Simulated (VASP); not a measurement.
# Ga4Bi3As (Pmm2) in VASP: single point with PBE

Aim: the single point of Ga4Bi3As with PBE.

Everything below comes from runs of VASP 6.6.1. Logs are shortened: lines on timing, memory, paths and dates and some standing lists are left out, and cuts for length are marked.

### Step 1. The cell of the first run

Symmetry: Pmm2, No. 25, orthorhombic system. The conventional cell has a = 4.516 Å, b = 9.068 Å, c = 6.394 Å, α = 90.00°, β = 90.00°, γ = 90.00°. Within 3.4 Å of As (site symmetry mm2) lie 4 Ga at 2.57 to 2.65 Å. Within 3.5 Å of Ga (site symmetry mm2) lie 2 As at 2.65 Å and 2 Bi at 2.83 Å. Within 3.4 Å of Ga (site symmetry m) lie 1 As at 2.57 Å and 3 Bi at 2.82 to 2.87 Å. Within 3.7 Å of Ga (site symmetry mm2) lie 4 Bi at 2.81 to 2.82 Å. Bi (site symmetry m) has 4 Ga at 2.81 to 2.83 Å within 3.7 Å. Bi (site symmetry mm2) has 4 Ga at 2.82 to 2.87 Å within 3.7 Å.

### Step 2. Single point, PBE (32.73 Å³/atom)

INCAR reads:

```
ALGO = Normal ; EDIFF = 1E-6
ENCUT = 500 ; GGA = PE
GGA_COMPAT = False ; ISIF = 2
ISMEAR = -1 ; LASPH = True
LCHARG = True ; LELF = True
LREAL = False ; LVHAR = True
LWAVE = False ; NBANDS = 61
NELM = 120 ; PREC = Accurate
SIGMA = 0.02
```

KPOINTS reads:

```
k-points
0
Gamma
  6 2 4
```

POSCAR reads:

```
Ga4Bi3As
1.0
    4.5158801887      0.0000000000      0.0000000000
    0.0000000000      9.0682776116      0.0000000000
    0.0000000000      0.0000000000      6.3937508060
As Ga Bi
1 4 3
Direct
    0.0000000000      0.0000000000     -0.0001961942
    0.5000000000      0.0000000000      0.7842759375
    0.0000000000      0.7707223728      0.2368552242
    0.5000000000      0.5000000000      0.7378043202
    0.0000000000      0.2292776272      0.2368552242
    0.5000000000      0.7604851150      0.5007603494
    0.0000000000      0.5000000000      0.0028847892
    0.5000000000      0.2395148850      0.5007603494
```

Potentials or basis: VASP PAW PBE potentials, release 64 (As, Ga_d, Bi_d).

On the command line:

```sh
cat potpaw_PBE.64/As/POTCAR potpaw_PBE.64/Ga_d/POTCAR potpaw_PBE.64/Bi_d/POTCAR > POTCAR
mpirun -np 1 vasp_std > vasp.out
```

OUTCAR:

```text
EDIFF = 1E-6
   ENCUT = 500
   GGA = PE
   ISIF = 2
   ISMEAR = -1
   LASPH = True
   LREAL = False
   NELM = 120
   PREC = Accurate

 ion  position               nearest neighbor table
   1  0.000  0.000  1.000-   3 2.57   5 2.57   2 2.65   2 2.65
   2  0.500  0.000  0.784-   1 2.65   1 2.65   8 2.83   6 2.83
   3  0.000  0.771  0.237-   1 2.57   6 2.82   6 2.82   7 2.87
   4  0.500  0.500  0.738-   6 2.81   8 2.81   7 2.82   7 2.82
   5  0.000  0.229  0.237-   1 2.57   8 2.82   8 2.82   7 2.87
   6  0.500  0.760  0.501-   4 2.81   3 2.82   3 2.82   2 2.83
   7  0.000  0.500  0.003-   4 2.82   4 2.82   5 2.87   3 2.87
   8  0.500  0.240  0.501-   4 2.81   5 2.82   5 2.82   2 2.83

  LATTYP: Found a simple orthorhombic cell.
 ALAT       =     4.5158801887
 B/A-ratio  =     1.4158371212
 C/A-ratio  =     2.0080864046

  Lattice vectors:

 A1 = (  -4.5158801887,   0.0000000000,   0.0000000000)
 A2 = (   0.0000000000,   0.0000000000,   6.3937508060)
 A3 = (   0.0000000000,   9.0682776116,   0.0000000000)

Analysis of symmetry for initial positions (statically):
=====================================================================
 Subroutine PRICEL returns:
 Original cell was already a primitive cell.

 Routine SETGRP: Setting up the symmetry group for a
 simple orthorhombic supercell.

 Subroutine GETGRP returns: Found  4 space group operations
 (whereof  4 operations were pure point group operations)
 out of a pool of  8 trial point group operations.

The static configuration has the point symmetry C_2v.

Analysis of symmetry for dynamics (positions and initial velocities):
=====================================================================
 Subroutine PRICEL returns:
 Original cell was already a primitive cell.

 Routine SETGRP: Setting up the symmetry group for a
 simple orthorhombic supercell.

 Subroutine GETGRP returns: Found  4 space group operations
 (whereof  4 operations were pure point group operations)
 out of a pool of  8 trial point group operations.

The dynamic configuration has the point symmetry C_2v.

 Subroutine INISYM returns: Found  4 space group operations
 (whereof  4 operations are pure point group operations),
 and found     1 'primitive' translations

----------------------------------------------------------------------------------------

                                     Primitive cell

  volume of cell :     261.8321

  direct lattice vectors                    reciprocal lattice vectors
     4.515880189  0.000000000  0.000000000     0.221440773  0.000000000  0.000000000
     0.000000000  9.068277612  0.000000000     0.000000000  0.110274524  0.000000000
     0.000000000  0.000000000  6.393750806     0.000000000  0.000000000  0.156402717

  length of vectors
     4.515880189  9.068277612  6.393750806     0.221440773  0.110274524  0.156402717

  position of ions in fractional coordinates (direct lattice)
     0.000000000  0.000000000  0.999803806
     0.500000000  0.000000000  0.784275937
     0.000000000  0.770722373  0.236855224
     0.500000000  0.500000000  0.737804320
     0.000000000  0.229277627  0.236855224
     0.500000000  0.760485115  0.500760349
     0.000000000  0.500000000  0.002884789
     0.500000000  0.239514885  0.500760349

  ion indices of the primitive-cell ions
   primitive index   ion index
                 1           1
                 2           2
                 3           3
                 4           4
                 5           5
                 6           6
                 7           7
                 8           8

----------------------------------------------------------------------------------------

 KPOINTS: k-points

Automatic generation of k-mesh.
 Grid dimensions read from file:
 generate k-points for:    6    2    4

 Generating k-lattice:

  Cartesian coordinates                     Fractional coordinates (reciprocal lattice)
     0.036906796  0.000000000  0.000000000     0.166666667  0.000000000  0.000000000
     0.000000000  0.055137262  0.000000000     0.000000000  0.500000000  0.000000000
     0.000000000  0.000000000  0.039100679     0.000000000  0.000000000  0.250000000

  Length of vectors
     0.036906796  0.055137262  0.039100679

  Shift w.r.t. Gamma in fractional coordinates (k-lattice)
     0.000000000  0.000000000  0.000000000

 Subroutine IBZKPT returns following result:
 ===========================================

 Found     24 irreducible k-points:

 Following reciprocal coordinates:
            Coordinates               Weight
  0.000000  0.000000  0.000000      1.000000
  0.166667  0.000000  0.000000      2.000000
  0.333333  0.000000  0.000000      2.000000
  0.500000  0.000000  0.000000      1.000000
  0.000000  0.500000  0.000000      1.000000
  0.166667  0.500000  0.000000      2.000000
[... 16 lines left out ...]
  0.333333  0.500000  0.500000      2.000000
  0.500000  0.500000  0.500000      1.000000
   k-points           NKPTS =     24   k-points in BZ     NKDIM =     24   number of bands    NBANDS=     61
   number of dos      NEDOS =    301   number of ions     NIONS =      8
   total plane-waves  NPLWV = 120960
   dimension x,y,z NGX =    36 NGY =   70 NGZ =   48
   dimension x,y,z NGXF=    72 NGYF=  140 NGZF=   96
   ions per type =               1   4   3
   NGX,Y,Z   is equivalent  to a cutoff of  13.25, 12.83, 12.48 a.u.
   NGXF,Y,Z  is equivalent  to a cutoff of  26.51, 25.67, 24.96 a.u.
 SYSTEM =  unknown system
   PREC   = accura    normal or accurate (medium, high low for compatibility)
   ISTART =      0    job   : 0-new  1-cont  2-samecut
   ICHARG =      2    charge: 1-file 2-atom 10-const
   ISPIN  =      1    spin polarized calculation?
   LNONCOLLINEAR =      F non collinear calculations
   LSORBIT =      F    spin-orbit coupling
   LASPH  =      T    aspherical Exc in radial PAW
   ENCUT  =  500.0 eV  36.75 Ry    6.06 a.u.   8.23 16.53 11.66*2*pi/ulx,y,z
   NELM   =    120;   NELMIN=  2; NELMDL= -5     # of ELM steps
   EDIFF  = 0.1E-05   stopping-criterion for ELM
   LREAL  =      F    real-space projection
   EDIFFG = 0.1E-04   stopping-criterion for IOM
   NSW    =      0    number of steps for IOM
   IBRION =     -1    ionic relax: 0-MD 1-quasi-New 2-CG
   NFREE  =      0    steps in history (QN), initial steepest desc. (CG)
   ISIF   =      2    stress and relaxation
   ISYM   =      2    0-nonsym 1-usesym 2-fastsym
   POTIM  = 0.5000    time-step for ionic-motion
   TEBEG  =    0.0;   TEEND  =   0.0 temperature during run
   PSTRESS=    0.0 pullay stress
   NELECT =     102.0000    total number of electrons
   NUPDOWN=      -1.0000    fix difference up-down
   EMIN   =  10.00;   EMAX   =-10.00  energy-range for DOS
   EFERMI =   0.00;   METHOD = LEGACY
   ISMEAR =    -1;   SIGMA  =   0.02  broadening in eV -4-tet -1-fermi 0-gaus
   EFERMI_NEDOS =   21; number of points for ismear=-14 and -15
   IALGO  =     38    algorithm
   IMIX   =      4    mixing-type and parameters
     AMIX     =   0.40;   BMIX     =  1.00
     AMIX_MAG =   1.60;   BMIX_MAG =  1.00
  volume/ion in A,a.u.               =      32.73       220.87
  Fermi-wavevector in a.u.,A,eV,Ry     =   1.195640  2.259433 19.450290  1.429556
  Thomas-Fermi vector in A             =   2.331601
   LORBIT       =      0    0 simple, 1 ext, 2 COOP (PROOUT), +10 PAW based schemes
   GGA     = PE    functional components
   LHFCALC =     F    Hartree Fock is set to
   AEXX    =    0.0000 exact exchange contribution
   IVDW    =     0    specifies the selected vdW correction
   LEPSILON=     F    determine dielectric tensor
   LRPA    =     F    only Hartree local field effects (RPA)
 non-spin polarized calculation
  energy-cutoff  :      500.00
  volume of cell :      261.83
 maximum number of plane-waves:      6672
 NGX is ok and might be reduce to    36
   NGX = 17   NGY = 33   NGZ = 23

 number of electron     102.0000006 magnetization

 Free energy of the ion-electron system (eV)
  ---------------------------------------------------
  ext. energy  EPLUGINS =         0.00000000
  ---------------------------------------------------
  free energy    TOTEN  =       -28.15119357 eV

  energy without entropy =      -28.14915699  energy(sigma->0) =      -28.15017528

 E-fermi :   3.4758     XC(G=0):  -8.6787

 val. band max:        3.4346888409   @ k =   0.0000   0.0000   0.5000
 cond. band min:       3.4835663651   @ k =   0.1667   0.0000   0.0000
 fundamental gap:      0.0488775242
 Fermi energy:         3.4757881405

 k-point     1 :       0.0000    0.0000    0.0000
  band No.  band energies     occupation
      1     -18.8715      2.00000
      2     -18.8693      2.00000
      3     -18.8620      2.00000
      4     -18.8515      2.00000
      5     -18.8464      2.00000
      6     -18.8460      2.00000
[... 53 lines left out ...]
     60       7.7707      0.00000
     61       7.9283      0.00000

 k-point     2 :       0.1667    0.0000    0.0000
  band No.  band energies     occupation
      1     -18.8727      2.00000
      2     -18.8670      2.00000
      3     -18.8624      2.00000
      4     -18.8508      2.00000
      5     -18.8468      2.00000
      6     -18.8464      2.00000
[... 53 lines left out ...]
     60       6.7080      0.00000
     61       7.2970      0.00000

 k-point     3 :       0.3333    0.0000    0.0000
  band No.  band energies     occupation
      1     -18.8748      2.00000
      2     -18.8633      2.00000
      3     -18.8629      2.00000
      4     -18.8491      2.00000
      5     -18.8487      2.00000
      6     -18.8467      2.00000
[... 1333 lines left out ...]
     60       8.1146      0.00000
     61       8.1449      0.00000

 k-point    24 :       0.5000    0.5000    0.5000
  band No.  band energies     occupation
      1     -18.8747      2.00000
      2     -18.8614      2.00000
      3     -18.8613      2.00000
      4     -18.8507      2.00000
      5     -18.8497      2.00000
      6     -18.8473      2.00000
[... 53 lines left out ...]
     60       8.3757      0.00000
     61       8.4888      0.00000

------------------------ aborting loop because EDIFF is reached ----------------------------------------

  FORCE on cell =-STRESS in cart. coord.  units (eV):
  Direction    XX          YY          ZZ          XY          YZ          ZX
  --------------------------------------------------------------------------------------
  -------------------------------------------------------------------------------------
  Total       -3.1606514     -2.4394428     -3.6255450      0.0000000      0.0000000      0.0000000
  in kB      -19.3403471    -14.9271979    -22.1850778      0.0000000      0.0000000      0.0000000
  external PRESSURE =     -18.8175409 kB  Pullay stress =       0.0000000 kB

 VOLUME and BASIS-vectors are now :
 -----------------------------------------------------------------------------
  energy-cutoff  :      500.00
  volume of cell :      261.83
      direct lattice vectors                 reciprocal lattice vectors
     4.515880189  0.000000000  0.000000000     0.221440773  0.000000000  0.000000000
     0.000000000  9.068277612  0.000000000     0.000000000  0.110274524  0.000000000
     0.000000000  0.000000000  6.393750806     0.000000000  0.000000000  0.156402717

 POSITION                                       TOTAL-FORCE (eV/Angst)
 -----------------------------------------------------------------------------------
      0.00000      0.00000      6.39250        -0.000000      0.000000      0.072257
      2.25794      0.00000      5.01446        -0.000000      0.000000     -0.038336
      0.00000      6.98912      1.51439        -0.000000      0.002407      0.004670
      2.25794      4.53414      4.71734        -0.000000      0.000000      0.031678
      0.00000      2.07915      1.51439         0.000000     -0.002407      0.004670
      2.25794      6.89629      3.20174        -0.000000     -0.052207     -0.011829
      0.00000      4.53414      0.01844        -0.000000      0.000000     -0.051282
      2.25794      2.17199      3.20174        -0.000000      0.052207     -0.011829
 -----------------------------------------------------------------------------------
    total drift:                                0.000000      0.000000     -0.000351

  FREE ENERGIE OF THE ION-ELECTRON SYSTEM (eV)
  ---------------------------------------------------
  free  energy   TOTEN  =       -28.1511935689 eV

  energy  without entropy=      -28.1491569926  energy(sigma->0) =      -28.15017528
```

Run time: 7.1 min. Hardware: 1 thread of Intel Xeon 8481C, shared host; peak memory 0.51 GiB.

Results:

```yaml
Free_energy: -28.1512 eV
Pressure: -1.9 GPa
Largest_force: 0.072 eV/Å
Band_gap_on_the_k_mesh: zero (bands 51 and 52 overlap by 0.49 eV)
```

Forces on the atoms (eV/Å):
```
As   0.000  0.000  0.072
Ga   0.000  0.000 -0.038
Ga   0.000  0.002  0.005
Ga   0.000  0.000  0.032
Ga   0.000 -0.002  0.005
Bi   0.000 -0.052 -0.012
Bi   0.000  0.000 -0.051
Bi   0.000  0.052 -0.012
```

Stress tensor (GPa, compression positive):
```
-1.93  0.00  0.00
 0.00 -1.49  0.00
 0.00  0.00 -2.22
```

Levels at points of the mesh, in eV from the Fermi level:
| k point | band 47 | band 48 | band 49 | band 50 | band 51 | band 52 | band 53 | band 54 | band 55 | band 56 |
| --- | --- | --- | --- | --- | --- | --- | --- | --- | --- | --- |
| (0.00, 0.00, 0.00) | -1.86 | -1.09 | -0.61 | 0.02 | 0.10 | 0.26 | 0.91 | 1.22 | 1.73 | 1.86 |
| (0.50, 0.00, 0.00) | -2.05 | -2.02 | -1.94 | -1.11 | -0.66 | 1.11 | 1.16 | 1.17 | 1.25 | 1.63 |
| (0.00, 0.50, 0.00) | -1.42 | -1.13 | -0.96 | -0.27 | 0.20 | 0.57 | 1.09 | 1.43 | 1.80 | 2.99 |
| (0.50, 0.50, 0.00) | -2.17 | -2.01 | -1.86 | -1.84 | -1.63 | 1.89 | 1.95 | 2.03 | 2.13 | 2.18 |
| (0.00, 0.00, 0.50) | -1.00 | -0.92 | -0.74 | -0.71 | -0.54 | -0.29 | -0.04 | 1.26 | 1.63 | 1.98 |
| (0.50, 0.00, 0.50) | -2.46 | -1.14 | -0.89 | -0.86 | -0.60 | -0.24 | -0.13 | 3.13 | 3.23 | 3.51 |
| (0.00, 0.50, 0.50) | -1.62 | -1.21 | -0.83 | -0.77 | -0.73 | 0.87 | 1.24 | 1.26 | 1.33 | 3.22 |
| (0.50, 0.50, 0.50) | -2.44 | -1.68 | -1.53 | -1.40 | -1.29 | 1.62 | 1.71 | 1.91 | 2.09 | 3.43 |

Caveat: spin-orbit coupling is left out, which moves the levels of the heavy elements.

The gap in the log of VASP goes by the Fermi energy; the results here count the filled bands.